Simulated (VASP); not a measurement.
VASP input:

POSCAR:
```
SiC
1
    0.0000000000     2.1800000000     2.1800000000
    2.1800000000     0.0000000000     2.1800000000
    2.1800000000     2.1800000000     0.0000000000
Si C
1 1
Selective dynamics
Direct
 -0.0160550459   0.0160550459   0.0389908257 F F F
  0.2500000000   0.2500000000   0.2500000000 F F F
```

### INCAR
```
SYSTEM = SiC
PREC = Accurate
ENCUT = 520
EDIFF = 1E-6
NELM = 100
ALGO = Normal
LREAL = .FALSE.
LASPH = .TRUE.
ISMEAR = 0
SIGMA = 0.05
GGA = PE
LWAVE = .FALSE.
LCHARG = .FALSE.
ISIF = 2
IBRION = 2
NSW = 40
EDIFFG = -0.01
```

### KPOINTS
```
Automatic mesh
0
Gamma
8 8 8
0 0 0
```

POTCAR, in this order: Si C (PBE.64 set). Program: vasp_std.

Question: Does this input run properly? What does VASP do?

Answer: There is a fault: selective dynamics freezes every atom. The run ends without an error. Against the sound run, the energy per atom (σ→0) rises by 0.081 eV/atom; the pressure increases by 1.98 GPa; the band gap falls by 0.61 eV.

**standard output**
```
 POSCAR found type information on POSCAR SiC
 POSCAR found :  2 types and       2 ions
 Reading from existing POTCAR
 Reading from existing POTCAR
 LDA part: xc-table for (Slater+PW92), standard interpolation
 POSCAR, INCAR and KPOINTS ok, starting setup
 WAVECAR not read
 entering main loop
       N       E                     dE             d eps       ncg     rms          rms(c)
DAV:   1     0.514420072285E+01    0.51442E+01   -0.42008E+03  4312   0.853E+02
DAV:   2    -0.164308505258E+02   -0.21575E+02   -0.20376E+02  6024   0.109E+02
DAV:   3    -0.168030444028E+02   -0.37219E+00   -0.37219E+00  4816   0.177E+01
DAV:   4    -0.168042827859E+02   -0.12384E-02   -0.12384E-02  6776   0.110E+00
DAV:   5    -0.168042831225E+02   -0.33661E-06   -0.33684E-06  4832   0.157E-02    0.894E+00
DAV:   6    -0.149584724262E+02    0.18458E+01   -0.78591E+00  4440   0.159E+01    0.390E+00
DAV:   7    -0.149035121934E+02    0.54960E-01   -0.35175E-01  6640   0.425E+00    0.180E+00
DAV:   8    -0.148953850937E+02    0.81271E-02   -0.19857E-02  4176   0.130E+00    0.168E-01
DAV:   9    -0.148956711544E+02   -0.28606E-03   -0.90976E-04  6760   0.264E-01    0.108E-01
DAV:  10    -0.148957787749E+02   -0.10762E-03   -0.22437E-04  5816   0.120E-01    0.239E-02
DAV:  11    -0.148957807614E+02   -0.19865E-05   -0.33390E-05  5328   0.385E-02    0.758E-03
DAV:  12    -0.148957810981E+02   -0.33666E-06   -0.15085E-06  4080   0.112E-02
   1 F= -.14895781E+02 E0= -.14895781E+02  d E =-.148958E+02
 reached required accuracy - stopping structural energy minimisation
```

### OUTCAR
```
------------------------ aborting loop because EDIFF is reached ----------------------------------------
  FORCE on cell =-STRESS in cart. coord.  units (eV):
  Direction    XX          YY          ZZ          XY          YZ          ZX
  --------------------------------------------------------------------------------------
  Total        0.4242184      0.7045656      0.7691141      0.2291221      1.0153440      0.4376657
  in kB       32.8020201     54.4794291     59.4705400     17.7165073     78.5098773     33.8418096
  external PRESSURE =      48.9173297 kB  Pullay stress =       0.0000000 kB
  volume of cell :       20.72
      direct lattice vectors                 reciprocal lattice vectors
     0.000000000  2.180000000  2.180000000    -0.229357798  0.229357798  0.229357798
     2.180000000  0.000000000  2.180000000     0.229357798 -0.229357798  0.229357798
     2.180000000  2.180000000  0.000000000     0.229357798  0.229357798 -0.229357798
  FREE ENERGIE OF THE ION-ELECTRON SYSTEM (eV)
  ---------------------------------------------------
  free  energy   TOTEN  =       -14.8957810981 eV

  energy  without entropy=      -14.8957810980  energy(sigma->0) =      -14.89578110

 reached required accuracy - stopping structural energy minimisation
```
(Selected blocks of OUTCAR.)

To mend it, correct POSCAR.
**POSCAR**
```
SiC
1
    0.0000000000     2.1800000000     2.1800000000
    2.1800000000     0.0000000000     2.1800000000
    2.1800000000     2.1800000000     0.0000000000
Si C
1 1
Direct
 -0.0160550459   0.0160550459   0.0389908257
  0.2500000000   0.2500000000   0.2500000000
```
The mended run (PBE GGA, plane waves, VASP's PBE PAW potentials (set 64)) converges, and its OSZICAR ends with
```
   7 F= -.15057222E+02 E0= -.15057222E+02  d E =-.111610E-03
```

The compound is SiC in the zinc blende structure. The cell was not relaxed at this level, atoms are displaced from their ideal sites.
